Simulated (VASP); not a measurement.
# AgBr in VASP: single point with PBE

Aim: the single point of AgBr with PBE.

Everything below comes from runs of VASP 6.6.1. Logs are shortened: lines on timing, memory, paths and dates and some standing lists are left out, and cuts for length are marked.

### 1 The cell of the first run

The cell holds a slab with vacuum, 16 atoms: a = 4.080 Å, b = 4.080 Å, c = 38.195 Å, α = 90.00°, β = 90.00°, γ = 90.00°.

### 2 Single point, PBE

INCAR

```
SYSTEM = AgBr
ALGO     = Normal         ! electronic algorithm
DIPOL    = 0.5 0.5 0.500
EDIFF    = 1E-6           ! SCF threshold, eV
EFIELD   = 0.05         
ENCUT    = 520            ! plane-wave cutoff, eV
GGA      = PE             ! functional
IDIPOL   = 3            
ISIF     = 2              ! what is computed and relaxed
ISMEAR   = 0              ! smearing method
LASPH    = .TRUE.         ! aspherical terms in the spheres
LCHARG   = .FALSE.        ! write CHGCAR
LDIPOL   = .TRUE.       
LREAL    = Auto         
LWAVE    = .FALSE.        ! write WAVECAR
NBANDS   = 86             ! bands
NELM     = 100            ! most SCF steps
PREC     = Accurate       ! precision mode
SIGMA    = 0.01           ! smearing width, eV
```

KPOINTS

```
k-points
0
G
  6 6 1
  0 0 0
```

POSCAR

```
AgBr
1.0
    4.0800061300      0.0000000000      0.0000000000
    0.0000000000      4.0800061300      0.0000000000
    0.0000000000      0.0000000000     38.1950000000
Ag Br
8 8
Direct
    0.5000000000      0.5000000000      0.2318525422
    0.0000000000      0.0000000000      0.3033485662
    0.5000000000      0.5000000000      0.3844332234
    0.0000000000      0.0000000000      0.4604808213
    0.5000000000      0.5000000000      0.5393371886
    0.0000000000      0.0000000000      0.6154070511
    0.5000000000      0.5000000000      0.6963977714
    0.0000000000      0.0000000000      0.7680170497
    0.0000000000      0.0000000000      0.2261628056
    0.5000000000      0.5000000000      0.3068993337
    0.0000000000      0.0000000000      0.3831972466
    0.5000000000      0.5000000000      0.4615417321
    0.0000000000      0.0000000000      0.5386405981
    0.5000000000      0.5000000000      0.6170006736
    0.0000000000      0.0000000000      0.6932415263
    0.5000000000      0.5000000000      0.7740418701
```

Potentials or basis: VASP PAW PBE potentials, release 64 (Ag, Br).

The run is started by

```console
$ cat potpaw_PBE.64/Ag/POTCAR potpaw_PBE.64/Br/POTCAR > POTCAR
$ mpirun -np 1 vasp_std > vasp.out
```

OUTCAR:

```text
SYSTEM = AgBr
   EDIFF = 1E-6
   ENCUT = 520
   GGA = PE
   ISIF = 2
   ISMEAR = 0
   LASPH = .TRUE.
   LREAL = Auto
   NELM = 100
   PREC = Accurate

 ion  position               nearest neighbor table
   1  0.500  0.500  0.232-  10 2.87   9 2.89   9 2.89   9 2.89   9 2.89
   2  0.000  0.000  0.303-  10 2.89  10 2.89  10 2.89  10 2.89   9 2.95  11 3.05
   3  0.500  0.500  0.384-  11 2.89  11 2.89  11 2.89  11 2.89  12 2.95  10 2.96
   4  0.000  0.000  0.460-  12 2.89  12 2.89  12 2.89  12 2.89  11 2.95  13 2.99
   5  0.500  0.500  0.539-  13 2.89  13 2.89  13 2.89  13 2.89  14 2.97  12 2.97
   6  0.000  0.000  0.615-  14 2.89  14 2.89  14 2.89  14 2.89  13 2.93  15 2.97
   7  0.500  0.500  0.696-  15 2.89  15 2.89  15 2.89  15 2.89  16 2.97  14 3.03
   8  0.000  0.000  0.768-  15 2.86  16 2.89  16 2.89  16 2.89  16 2.89
   9  0.000  0.000  0.226-   1 2.89   1 2.89   1 2.89   1 2.89   2 2.95
  10  0.500  0.500  0.307-   1 2.87   2 2.89   2 2.89   2 2.89   2 2.89   3 2.96
  11  0.000  0.000  0.383-   3 2.89   3 2.89   3 2.89   3 2.89   4 2.95   2 3.05
  12  0.500  0.500  0.462-   4 2.89   4 2.89   4 2.89   4 2.89   3 2.95   5 2.97
  13  0.000  0.000  0.539-   5 2.89   5 2.89   5 2.89   5 2.89   6 2.93   4 2.99
  14  0.500  0.500  0.617-   6 2.89   6 2.89   6 2.89   6 2.89   5 2.97   7 3.03
  15  0.000  0.000  0.693-   8 2.86   7 2.89   7 2.89   7 2.89   7 2.89   6 2.97
  16  0.500  0.500  0.774-   8 2.89   8 2.89   8 2.89   8 2.89   7 2.97

  LATTYP: Found a simple tetragonal cell.
 ALAT       =     4.0800061300
 C/A-ratio  =     9.3615055426

  Lattice vectors:

 A1 = (   4.0800061300,   0.0000000000,   0.0000000000)
 A2 = (   0.0000000000,   4.0800061300,   0.0000000000)
 A3 = (   0.0000000000,   0.0000000000,  38.1950000000)

Analysis of symmetry for initial positions (statically):
=====================================================================
 Subroutine PRICEL returns:
 Original cell was already a primitive cell.

 Routine SETGRP: Setting up the symmetry group for a
 simple tetragonal supercell.

 Subroutine GETGRP returns: Found  8 space group operations
 (whereof  8 operations were pure point group operations)
 out of a pool of 16 trial point group operations.

The static configuration has the point symmetry C_4v.

Analysis of symmetry for dynamics (positions and initial velocities):
=====================================================================
 An external electric field (EFIELD) may reduce the allowed symmetry operations
 Subroutine PRICEL returns:
 Original cell was already a primitive cell.

 Routine SETGRP: Setting up the symmetry group for a
 simple tetragonal supercell.

 Subroutine GETGRP returns: Found  8 space group operations
 (whereof  8 operations were pure point group operations)
 out of a pool of 16 trial point group operations.

The dynamic configuration has the point symmetry C_4v.

 Subroutine INISYM returns: Found  8 space group operations
 (whereof  8 operations are pure point group operations),
 and found     1 'primitive' translations

----------------------------------------------------------------------------------------

                                     Primitive cell

  volume of cell :     635.8112

  direct lattice vectors                    reciprocal lattice vectors
     4.080006130  0.000000000  0.000000000     0.245097671  0.000000000  0.000000000
     0.000000000  4.080006130  0.000000000     0.000000000  0.245097671  0.000000000
     0.000000000  0.000000000 38.195000000     0.000000000  0.000000000  0.026181437

  length of vectors
     4.080006130  4.080006130 38.195000000     0.245097671  0.245097671  0.026181437

  position of ions in fractional coordinates (direct lattice)
     0.500000000  0.500000000  0.231852542
     0.000000000  0.000000000  0.303348566
     0.500000000  0.500000000  0.384433223
     0.000000000  0.000000000  0.460480821
     0.500000000  0.500000000  0.539337189
     0.000000000  0.000000000  0.615407051
[... 8 lines left out ...]
     0.000000000  0.000000000  0.693241526
     0.500000000  0.500000000  0.774041870

  ion indices of the primitive-cell ions
   primitive index   ion index
                 1           1
                 2           2
                 3           3
                 4           4
                 5           5
                 6           6
[... 8 lines left out ...]
                15          15
                16          16

----------------------------------------------------------------------------------------

 KPOINTS: k-points

Automatic generation of k-mesh.
 Grid dimensions read from file:
 generate k-points for:    6    6    1

 Generating k-lattice:

  Cartesian coordinates                     Fractional coordinates (reciprocal lattice)
     0.040849612  0.000000000  0.000000000     0.166666667  0.000000000  0.000000000
     0.000000000  0.040849612  0.000000000     0.000000000  0.166666667  0.000000000
     0.000000000  0.000000000  0.026181437     0.000000000  0.000000000  1.000000000

  Length of vectors
     0.040849612  0.040849612  0.026181437

  Shift w.r.t. Gamma in fractional coordinates (k-lattice)
     0.000000000  0.000000000  0.000000000

 Subroutine IBZKPT returns following result:
 ===========================================

 Found     10 irreducible k-points:

 Following reciprocal coordinates:
            Coordinates               Weight
  0.000000  0.000000  0.000000      1.000000
  0.166667  0.000000  0.000000      4.000000
  0.333333  0.000000  0.000000      4.000000
  0.500000  0.000000  0.000000      2.000000
  0.166667  0.166667  0.000000      4.000000
  0.333333  0.166667  0.000000      8.000000
  0.500000  0.166667  0.000000      4.000000
  0.333333  0.333333  0.000000      4.000000
  0.500000  0.333333  0.000000      4.000000
  0.500000  0.500000  0.000000      1.000000
   k-points           NKPTS =     10   k-points in BZ     NKDIM =     10   number of bands    NBANDS=     86
   number of dos      NEDOS =    301   number of ions     NIONS =     16
   total plane-waves  NPLWV = 259200
   dimension x,y,z NGX =    30 NGY =   30 NGZ =  288
   dimension x,y,z NGXF=    60 NGYF=   60 NGZF=  576
   ions per type =               8   8
   NGX,Y,Z   is equivalent  to a cutoff of  12.22, 12.22, 12.54 a.u.
   NGXF,Y,Z  is equivalent  to a cutoff of  24.45, 24.45, 25.07 a.u.
 SYSTEM =  AgBr
   PREC   = accura    normal or accurate (medium, high low for compatibility)
   ISTART =      0    job   : 0-new  1-cont  2-samecut
   ICHARG =      2    charge: 1-file 2-atom 10-const
   ISPIN  =      1    spin polarized calculation?
   LNONCOLLINEAR =      F non collinear calculations
   LSORBIT =      F    spin-orbit coupling
   LASPH  =      T    aspherical Exc in radial PAW
   ENCUT  =  520.0 eV  38.22 Ry    6.18 a.u.   7.59  7.59 71.02*2*pi/ulx,y,z
   NELM   =    100;   NELMIN=  2; NELMDL= -5     # of ELM steps
   EDIFF  = 0.1E-05   stopping-criterion for ELM
   LREAL  =      T    real-space projection
   EDIFFG = 0.1E-04   stopping-criterion for IOM
   NSW    =      0    number of steps for IOM
   IBRION =     -1    ionic relax: 0-MD 1-quasi-New 2-CG
   NFREE  =      0    steps in history (QN), initial steepest desc. (CG)
   ISIF   =      2    stress and relaxation
   ISYM   =      2    0-nonsym 1-usesym 2-fastsym
   POTIM  = 0.5000    time-step for ionic-motion
   TEBEG  =    0.0;   TEEND  =   0.0 temperature during run
   PSTRESS=    0.0 pullay stress
   NELECT =     144.0000    total number of electrons
   NUPDOWN=      -1.0000    fix difference up-down
   EMIN   =  10.00;   EMAX   =-10.00  energy-range for DOS
   EFERMI =   0.00;   METHOD = LEGACY
   ISMEAR =     0;   SIGMA  =   0.01  broadening in eV -4-tet -1-fermi 0-gaus
   EFERMI_NEDOS =   21; number of points for ismear=-14 and -15
   IALGO  =     38    algorithm
   IMIX   =      4    mixing-type and parameters
     AMIX     =   0.40;   BMIX     =  1.00
     AMIX_MAG =   1.60;   BMIX_MAG =  1.00
  volume/ion in A,a.u.               =      39.74       268.17
  Fermi-wavevector in a.u.,A,eV,Ry     =   0.997898  1.885754 13.548695  0.995801
  Thomas-Fermi vector in A             =   2.130085
   LORBIT       =      0    0 simple, 1 ext, 2 COOP (PROOUT), +10 PAW based schemes
   GGA     = PE    functional components
   LHFCALC =     F    Hartree Fock is set to
   AEXX    =    0.0000 exact exchange contribution
   IVDW    =     0    specifies the selected vdW correction
   LEPSILON=     F    determine dielectric tensor
   LRPA    =     F    only Hartree local field effects (RPA)
 non-spin polarized calculation
 Gauss-broadening in eV      SIGMA  =   0.01
  energy-cutoff  :      520.00
  volume of cell :      635.81
 maximum number of plane-waves:     17187
   NGX = 15   NGY = 15   NGZ =143

 number of electron     144.0000007 magnetization

 dipolmoment           0.000000      0.000000      0.104368 electrons x Angstroem

 Free energy of the ion-electron system (eV)
  ---------------------------------------------------
  ext. energy  EPLUGINS =         0.00000000
  ---------------------------------------------------
  free energy    TOTEN  =       -39.79258536 eV

  energy without entropy =      -39.79258536  energy(sigma->0) =      -39.79258536

 E-fermi :   0.0285     XC(G=0):  -6.2834

 val. band max:       -0.0414487092   @ k =   0.5000   0.0000   0.0000
 cond. band min:       0.6536014517   @ k =   0.0000   0.0000   0.0000
 fundamental gap:      0.6950501609
 Fermi energy:         0.0284537016

 k-point     1 :       0.0000    0.0000    0.0000
  band No.  band energies     occupation
      1     -14.9461      2.00000
      2     -14.9140      2.00000
      3     -14.8493      2.00000
      4     -14.7240      2.00000
      5     -14.6246      2.00000
      6     -14.5858      2.00000
[... 859 lines left out ...]
     83       6.9030      0.00000
     84       6.9031      0.00000
 [bands above 84 left out]

------------------------ aborting loop because EDIFF is reached ----------------------------------------

 vacuum level on the upper side and lower side of the slab       (xc-potential included)        -0.531         0.233

  FORCE on cell =-STRESS in cart. coord.  units (eV):
  Direction    XX          YY          ZZ          XY          YZ          ZX
  --------------------------------------------------------------------------------------
  -------------------------------------------------------------------------------------
  Total       -0.1356558     -0.1356558     -0.0871488      0.0000000     -0.0000000      0.0000000
  in kB       -0.3418383     -0.3418383     -0.2196059      0.0000000     -0.0000000      0.0000000
  external PRESSURE =      -0.3010942 kB  Pullay stress =       0.0000000 kB

 VOLUME and BASIS-vectors are now :
 -----------------------------------------------------------------------------
  energy-cutoff  :      520.00
  volume of cell :      635.81
      direct lattice vectors                 reciprocal lattice vectors
     4.080006130  0.000000000  0.000000000     0.245097671  0.000000000  0.000000000
     0.000000000  4.080006130  0.000000000     0.000000000  0.245097671  0.000000000
     0.000000000  0.000000000 38.195000000     0.000000000  0.000000000  0.026181437

 POSITION                                       TOTAL-FORCE (eV/Angst)
 -----------------------------------------------------------------------------------
      2.04000      2.04000      8.85561        -0.000000     -0.000000      0.000285
      0.00000      0.00000     11.58640        -0.000000     -0.000000     -0.000795
      2.04000      2.04000     14.68343        -0.000000      0.000000     -0.000119
      0.00000      0.00000     17.58806        -0.000000     -0.000000      0.000948
      2.04000      2.04000     20.59998        -0.000000     -0.000000     -0.002257
      0.00000      0.00000     23.50547        -0.000000     -0.000000     -0.000666
[... 8 lines left out ...]
      0.00000      0.00000     26.47836        -0.000000     -0.000000     -0.015413
      2.04000      2.04000     29.56453        -0.000000      0.000000      0.005322
 -----------------------------------------------------------------------------------
    total drift:                                0.000000      0.000000     -0.010664

  FREE ENERGIE OF THE ION-ELECTRON SYSTEM (eV)
  ---------------------------------------------------
  free  energy   TOTEN  =       -39.7925853575 eV

  energy  without entropy=      -39.7925853575  energy(sigma->0) =      -39.79258536

 vacuum level on the upper side and lower side of the slab         4.827         5.577
```

It took 11 min on 1 thread of Intel Xeon Platinum 8488C (Sapphire Rapids), shared host; peak memory 0.73 GiB.

Results:

```
Free energy            : -39.7926 eV
Largest force          : 0.018 eV/Å
Band gap on the k mesh : 0.69 eV (least direct gap 2.13 eV)
```

Forces in eV/Å, atoms in the order of the input:
```
Ag   0.000  0.000  0.000
Ag   0.000  0.000 -0.001
Ag   0.000  0.000  0.000
Ag   0.000  0.000  0.001
Ag   0.000  0.000 -0.002
Ag   0.000  0.000 -0.001
Ag   0.000  0.000  0.000
Ag   0.000  0.000  0.007
Br   0.000  0.000 -0.005
Br   0.000  0.000  0.009
Br   0.000  0.000  0.017
Br   0.000  0.000  0.005
Br   0.000  0.000 -0.003
Br   0.000  0.000 -0.018
Br   0.000  0.000 -0.015
Br   0.000  0.000  0.005
```

Levels at points of the mesh, in eV from the valence-band top:
```csv
k point,band 69,band 70,band 71,band 72,band 73,band 74,band 75,band 76
"(0.00, 0.00, 0.00)",-1.71,-1.64,-1.47,-1.43,0.69,1.00,1.51,1.72
"(0.50, 0.00, 0.00)",-0.05,-0.05,-0.01,0.00,3.84,3.84,4.08,4.09
"(0.50, 0.50, 0.00)",-1.65,-1.65,-1.56,-1.55,1.62,1.64,1.93,1.94
```

Caveat: semilocal functionals underestimate gaps.
